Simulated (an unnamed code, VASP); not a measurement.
## Cross-check of SiH2C (H-SiC-H chair bilayer, AB) between VASP and the unnamed code

One calculation is typed for both programs; each brings its own data sets. How far apart do they land? Of the first pair: The structure shown is the start of the unnamed-code relaxation below; VASP solves that cell, so the two are compared at the walk's first step.

Main program and level: unnamed code; plane waves, with VASP 6.6.1 beside it; PBEsol with D3(BJ).

### 1. Starting point

The cell holds 8 atoms: 4 H, 2 C and 2 Si. Its edges and angles: a = 3.086 Å, b = 3.085 Å, c = 48.027 Å, α = 90.0°, β = 90.0°, γ = 120.0°. Vacuum lies along c.

### 2. The unnamed code: relaxation, PBEsol with D3(BJ)

The unnamed code runs on its PAW soft_1 files.

The two programs are compared at the cell with which this relaxation starts, whose forces are those of its first step.

Contents of input.yaml:

```yaml
crystal:
  lattice:
    - [3.0855, 0.0, 0.0]
    - [-1.54275, 2.6721213834, 0.0]
    - [0.0, 0.0, 48.0266666687]
  atoms:
    - { symbol: H, position: [0.6666666667, 0.3333333333, 0.4112298723] }
    - { symbol: C, position: [0.6666666667, 0.3333333333, 0.4335091616] }
    - { symbol: Si, position: [0.3333333333, 0.6666666667, 0.4464880622] }
    - { symbol: H, position: [0.3333333333, 0.6666666667, 0.4760549694] }
    - { symbol: H, position: [0.0, 0.0, 0.5239450306] }
    - { symbol: C, position: [0.0, 0.0, 0.5462243198] }
    - { symbol: Si, position: [0.6666666667, 0.3333333333, 0.5592032204] }
    - { symbol: H, position: [0.6666666667, 0.3333333333, 0.5887701277] }
  periodic: [true, true, false]
kpoints:
  mp_grid: { grid: [12, 12, 1] }
hamiltonian:
  xc: pbesol
  dispersion: d3bj
  pseudopotentials: { kind: paw, paw: { folder: soft_1 }, xc_functional: pbe }
scf:
  occupations: { method: fermi_dirac, width: 0.05 }
  convergence: { dr2_threshold: 1.0e-09 }
relax:
  f_tol: 0.004
  max_steps: 90
  cell: {}
output:
  write_potential: true
  write_density: true
  volumetric_format: npy
```

The run is started by

```console
dft run input.yaml --threads 4 --pin off --max-ram 6144MiB --backend cpu --events-out ev --progress --plain --runs-dir out
```

Numbers of over 12 decimals in the logs are rounded to 6 here.

Output:

```text
Warning: relax.cell: scf.convergence.dr2_threshold = 1e-9 eV is looser than the 2.33074849016e-10 eV advised for a relaxation that steers and ends on the stress (1e-10 eV for each atom of the cell: 8, times the square of relax.cell.stress_2d_tol = 0.05 N/m over 18.5 Å (the atoms' height at the walk's start and 5 Å past either face), 2.699e-2 GPa, over a crystal's default 0.05). What an SCF threshold leaves in a stress goes as its square root, and in the free energy as the threshold itself, and one threshold admits the most on a small cell: [figures from the program's tests cut] Set scf.convergence.dr2_threshold to 2.33074849016e-10 eV or tighter. [rest of the remark cut]
Engine: dft, x86_64-unknown-linux-gnu
Pseudopotentials: kind: paw
Pseudopotential: H, paw, valence charge 1, recommended cutoff 420 eV (normal), soft_1/H.paw
Pseudopotential: C, paw, valence charge 4, recommended cutoff 420 eV (normal), soft_1/C.paw
Pseudopotential: Si, paw, valence charge 4, recommended cutoff 420 eV (normal), soft_1/Si.paw
Functional definition: PBEsol
  exchange = pbesol_x
  correlation = pbesol_c
Crystal: 8 atoms, lattice volume = 395.972 Å³
Basis set: ecut = 420 eV, 7697 PW (Γ), exchange–correlation on 48×48×648 points (8 copies of the dense FFT grid, shifted against one another)
Bands: 18, of which v1, the nominal top of the filled ones, is band 10 counted from 1 (9 counted from 0)
Symmetry: 6 space group operations
Space group: P3m1 (ITA 156), of the structure as read, at distance tolerance 7.3e-5 Å
k-points: 19 of 144 (time reversal used)
Non-local potential: H, projectors of the file, l = 0: 2, l = 1: 1
Non-local potential: C, projectors of the file, l = 0: 2, l = 1: 2, l = 2: 1
Non-local potential: Si, projectors of the file, l = 0: 2, l = 1: 2, l = 2: 1
PAW form: soft (Blöchl's): semilocal exchange-correlation on the pseudo side does not see the compensation charge
PAW frozen core: C, regenerated for the run's functional, and the local potential with it (the file was generated under x = pbe(κ = 0.804, μ = 0.219515), c = pbe(β = 0.066725))
PAW frozen core: Si, regenerated for the run's functional, and the local potential with it (the file was generated under x = pbe(κ = 0.804, μ = 0.219515), c = pbe(β = 0.066725))
PAW one-centre angular grid: H, 110 points (default); XC on 64 Gauss nodes
PAW one-centre angular grid: C, 110 points (default); XC on 64 Gauss nodes
PAW one-centre angular grid: Si, 110 points (default); XC on 64 Gauss nodes
Initial density: superposition of atomic densities (neutral atoms: chi_scale 0, normalization atom)
Initial wavefunctions: pseudopotential atomic-orbital guess
Functional: x = pbesol(κ = 0.804, μ = 0.123457), c = pbesol(β = 0.046)
SCF iter   1: F=—  HF=-1805.697236 eV  |F-HF|=—  |Δ(HF+E_count)|=         —  Δρ=5.78e-2  dr2=1.65e1  ethr=3.10e-3  ⟨swp⟩=14.9  Hψ=3939  notcnv=0  defer=4
preconditioner: auto → Resta (q_TF=auto, 1.659 Å⁻¹)  ε∞=1.4  [insulator: Δε(μ)=5.840 eV  Ē_g=13.707 eV  σ=0.050 eV  W_gap=1.00  n_scr=24 (ndim 8)  ℏωp=8.3 eV  f_vac=0.750  D(μ)=0.00/eV (n_scr^D=0)  ε∞_Penn≈1.4  vacuum switching on, ρ_ref=1.4e-2 e/Å³]
SCF iter   2: F=—  HF=-1800.723787 eV  |F-HF|=—  |Δ(HF+E_count)|=    4.97e0  Δρ=2.22e-2  dr2=1.55e0  ethr=3.10e-3  ⟨swp⟩=5.6  Hψ=1255  notcnv=0  defer=54
SCF iter   3: F=—  HF=-1800.362144 eV  |F-HF|=—  |Δ(HF+E_count)|=   3.62e-1  Δρ=8.92e-3  dr2=3.37e-1  ethr=3.10e-3  ⟨swp⟩=5.9  Hψ=989  notcnv=0  defer=57
SCF iter   4: F=—  HF=-1800.316516 eV  |F-HF|=—  |Δ(HF+E_count)|=   4.56e-2  Δρ=3.85e-3  dr2=1.63e-1  ethr=1.69e-3  ⟨swp⟩=4.7  Hψ=882  notcnv=0  defer=48
SCF iter   5: F=—  HF=-1800.279164 eV  |F-HF|=—  |Δ(HF+E_count)|=   3.74e-2  Δρ=8.48e-4  dr2=6.58e-3  ethr=8.14e-4  ⟨swp⟩=5.6  Hψ=824  notcnv=0  defer=45
SCF iter   6: F=—  HF=-1800.278269 eV  |F-HF|=—  |Δ(HF+E_count)|=   8.96e-4  Δρ=1.68e-4  dr2=2.28e-4  ethr=3.29e-5  ⟨swp⟩=4.6  Hψ=823  notcnv=0  defer=47
SCF iter   7: F=—  HF=-1800.278310 eV  |F-HF|=—  |Δ(HF+E_count)|=   4.12e-5  Δρ=6.26e-5  dr2=2.16e-5  ethr=1.14e-6  ⟨swp⟩=3.3  Hψ=649  notcnv=0  defer=46
SCF iter   8: F=—  HF=-1800.278308 eV  |F-HF|=—  |Δ(HF+E_count)|=   1.23e-6  Δρ=2.47e-5  dr2=5.43e-6  ethr=1.08e-7  ⟨swp⟩=3.3  Hψ=596  notcnv=0  defer=45
SCF iter   9: F=—  HF=-1800.278309 eV  |F-HF|=—  |Δ(HF+E_count)|=   8.48e-8  Δρ=1.09e-5  dr2=7.10e-7  ethr=2.71e-8  ⟨swp⟩=3.0  Hψ=515  notcnv=0  defer=45
[...]
Initial wavefunctions: pseudopotential atomic-orbital guess (no wavefunctions were taken with the density)
iter 1 solved again at ethr=1.13e-6 eV; its pass at ethr=3.10e-3 eV (dr2=2.26e-4 eV) is discarded
SCF iter   1: F=—  HF=-1800.510969 eV  |F-HF|=—  |Δ(HF+E_count)|=         —  Δρ=5.06e-5  dr2=2.33e-7  ethr=1.13e-6  ⟨swp⟩=5.0  Hψ=5151  notcnv=0
eigensolver tolerance schedule: the retry pair's looser diagonalisation over-reported the residual by 970.45 of it (diagonalisation noise at 0.55 of the residual, at the tolerance the schedule requests for it); recorded, not acted on — ethr = c·dr2/N_el stays at c = 1.0e-1
preconditioner: auto → Resta (q_TF=auto, 1.657 Å⁻¹)  ε∞=1.5  [insulator: Δε(μ)=2.128 eV  Ē_g=11.316 eV  σ=0.050 eV  W_gap=1.00  n_scr=24 (ndim 8)  ℏωp=8.3 eV  f_vac=0.779  D(μ)=0.00/eV (n_scr^D=0)  ε∞_Penn≈1.5  vacuum switching on, ρ_ref=9.3e-3 e/Å³]
SCF iter   2: F=—  HF=-1800.511851 eV  |F-HF|=—  |Δ(HF+E_count)|=   8.82e-4  Δρ=2.54e-5  dr2=6.80e-8  ethr=1.17e-9  ⟨swp⟩=4.8  Hψ=954  notcnv=0
SCF iter   3: F=—  HF=-1800.512357 eV  |F-HF|=—  |Δ(HF+E_count)|=   5.05e-4  Δρ=3.97e-6  dr2=4.46e-8  ethr=3.40e-10  ⟨swp⟩=2.9  Hψ=766  notcnv=0
SCF iter   4: F=—  HF=-1800.512386 eV  |F-HF|=—  |Δ(HF+E_count)|=   2.91e-5  Δρ=7.38e-7  dr2=1.79e-9  ethr=2.23e-10  ⟨swp⟩=2.8  Hψ=624  notcnv=0  defer=1
iter 5 met the thresholds in force, and the SCF goes on: an eigenvalue changes by 7.68 meV, over its tolerance of 1.09 meV (output.eigenvalues, Limitations)
SCF iter   5: F=-1800.512387 eV  HF=-1800.512387 eV  |F-HF|=2.34e-7  |Δ(HF+E_count)|=   1.08e-6  Δρ=2.10e-7  dr2=2.50e-10  ethr=5.00e-12  ⟨swp⟩=22.2  Hψ=3557  notcnv=0
iter 6 met the thresholds in force, and the SCF goes on: an eigenvalue changes by 3.77 meV, over its tolerance of 1.01 meV (output.eigenvalues, Limitations)
SCF iter   6: F=-1800.512387 eV  HF=-1800.512387 eV  |F-HF|=5.22e-9  |Δ(HF+E_count)|=   2.29e-7  Δρ=6.07e-8  dr2=1.09e-11  ethr=1.25e-12  ⟨swp⟩=11.0  Hψ=2451  notcnv=0
Mixer restart at iter 6: flushing history
SCF iter   7: F=-1800.512387 eV  HF=-1800.512387 eV  |F-HF|=2.89e-11  |Δ(HF+E_count)|=   5.24e-9  Δρ=5.41e-8  dr2=1.63e-11  ethr=1.00e-12  ⟨swp⟩=8.1  Hψ=2011  notcnv=0
SCF 7 converged in 7 iterations: F = -1800.512387 eV  dr2 = 1.63e-11
relax step   7: F+E_penalty+E_count = -1800.51238725 eV  Δ(F+E_penalty+E_count) = -3.752e-4 eV  max|allowed force component| = 1.052e-3 eV/Å  Δτ_max = 0.0000 Å  P = -0.000 N/m  Ω = 397.849 Å³  fix = [c, alpha, beta]  reactions: c -0.000 N/m  stress off target by 3.11e-5 N/m on what of the cell is left free  SCF on the basis re-selected at this cell (its energy is not comparable with the rows above)  (7 SCF iters)
basis re-selected at this cell: Δ(F+E_penalty+E_count) = -3.752e-4 eV, ΔP = +0.001 N/m vs the last step (what re-selecting the basis moved, of the pressure what is left beyond the Pulay correction that the steps carried, after the strain that the cell walked since its last selection, with what the two solves' SCF thresholds leave and, on support functions, any second-order correction that the steps lacked; it is no m [...]
WARN: The output density's exchange-correlation potential varies sharply where the density is thin. Do not read a vacuum level from v_tot or v_xc, or from such a field of the output density. On a cell that repeats whose density bears no net charge and no dipole along the vacuum's axis use v_es (v_loc + v_h of the components); under efield.dipole_correction with no amplitude use v_es + v_field, which holds any externa [...]
SCF converged after 7 iterations
an eigenvalue changed by more than its tolerance at an iteration that met the thresholds in force, so the SCF went on 2 times, its first undamped step at iteration 6: the last check found none over its tolerance
Free energy (F): -1800.512387 eV
Harris-Foulkes:  -1800.512387 eV  (|F-HF|=2.89e-11)
Internal energy: -1800.512387 eV  (E = F + TS)
E sigma→0 (E₀):  -1800.512387 eV
Fermi energy:    -3.440090 eV
--- Per-component energies (eV) ---
  E_band       = -212.089748
  E_kinetic    = 316.517174
  E_local      = -40244.716040  (includes V_loc(G=0)·N_el)
  E_nonlocal   = 94.284108
  E_hartree    = 19951.776850
  E_xc         = -242.444469
  E_vxc        = -259.527959  (∫ρ·V_xc dr)
  E_paw        = -1190.388719  (= ΣΔE_a)
  E_vpaw       = -22.196856  (= ΣTr[D̂ρ^β])
  E_aug_tail   = -0.003910  (compensation charges beyond the density's cutoff)
  E_ewald      = 19514.948297
  E_disp       = -0.591001  (pairwise vdW)
  E_core_change = 0.105322  (= ΣΔE_core)
  E_smearing   = -0.000000  (= −TS)
  E_closure    = 0.000000  (closes the sum)
  Σ components = -1800.512387   (vs F -1800.512387, Δ=0.00e0)
--- Forces (eV/Å), atoms counted from 1 ---
  atom   1  H     -0.00000000    -0.00000000     0.00105231
  atom   2  C      0.00000000     0.00000000     0.00008071
  atom   3  Si     0.00000000    -0.00000000    -0.00051987
  atom   4  H      0.00000000     0.00000000    -0.00058926
  atom   5  H      0.00000000    -0.00000000     0.00102527
  atom   6  C      0.00000000     0.00000000     0.00011914
  atom   7  Si     0.00000000    -0.00000000    -0.00053268
  atom   8  H      0.00000000     0.00000000    -0.00063171
  max |Σ_I F_I| component: 3.92e-6 eV/Å
--- 2D stress c σ (N/m, compression-positive) ---
       -0.000031      -0.000000      -0.000000
       -0.000000      -0.000031       0.000000
       -0.000000       0.000000      -0.000000
  P = ½ c Tr σ = -0.0000 N/m
--- Band table (eV; the first three rows and the last of 19) ---
  k-point 0: bands = [... 6 lower, -6.1576, -6.1576, -4.5261, -4.5261, -2.3567 (-2.3568°), -1.5514, -1.0195, -0.2631, ... 4 higher]
  k-point 1: bands = [... 6 lower, -6.6274, -6.3073, -5.0908, -4.6758, -2.2319 (-2.2319°), -1.4076, -0.8784, -0.1022, ... 4 higher]
  k-point 2: bands = [... 6 lower, -6.6747, -6.6533, -6.2906, -5.0433, -1.8767 (-1.8767°), -0.9785, -0.4683, -0.0499, ... 4 higher]
  k-point 18: bands = [... 6 lower, -9.2336, -8.5153, -8.2763, -6.6110, -1.2035, 0.3371, 0.6912, 1.2454, ... 4 higher]
  ° read free of the cell's end (the report's vacuum.weakly_bound_levels)
--- Relaxed structure (6 steps of the walk, 6 accepted, 1 SCFs on fresh bases) ---
  F+E_penalty+E_count = -1800.51238725 eV   max|allowed force component| = 1.052e-3 eV/Å   (the final SCF, on the basis selected at the relaxed cell)
  cell:  # Å, volume = 397.8489 Å³
    - [3.092805, 0.0, 0]
    - [-1.546403, 2.678448, 0]
    - [0, 0, 48.0266666687]
  atoms:
    - { symbol: H, position: [0.666667, 0.333333, 0.417886] }
    - { symbol: C, position: [0.666667, 0.333333, 0.440992] }
    - { symbol: Si, position: [0.333333, 0.666667, 0.453030] }
    - { symbol: H, position: [0.333333, 0.666667, 0.484274] }
    - { symbol: H, position: [-2.3129646347434505e-17, -1.8503717076008918e-17, 0.516184] }
    - { symbol: C, position: [-2.3129646347434498e-17, -1.8503717076008915e-17, 0.539277] }
    - { symbol: Si, position: [0.666667, 0.333333, 0.551263] }
    - { symbol: H, position: [0.666667, 0.333333, 0.582519] }
```

Elapsed: 50 s, on 4 threads of Intel Xeon Platinum 8175M at 2.50GHz (Skylake/Cascade Lake), shared host; peak memory 0.71 GiB.

Reading the cycles: dr2 is the Hartree energy of the density residual (eV), the measure of convergence; HF is the Harris–Foulkes estimate of the energy, which meets the free energy F at convergence.

[end of part 1 of 2]

[Lines on the potential files, build, host, timing and source positions are cut from VASP's logs without a mark.]

[Logs are printed without paths, hosts, clocks, repeated set-up lines and the standing remarks that a program may print on its own settings, such as how far it seeks lower states.]

[Hosts, paths, dates, database ids (printed as entryN), source tags and the programs' standing remarks are cut or masked in the printed files.]

[VASP runs that did not converge can be left out without a line of their own.]
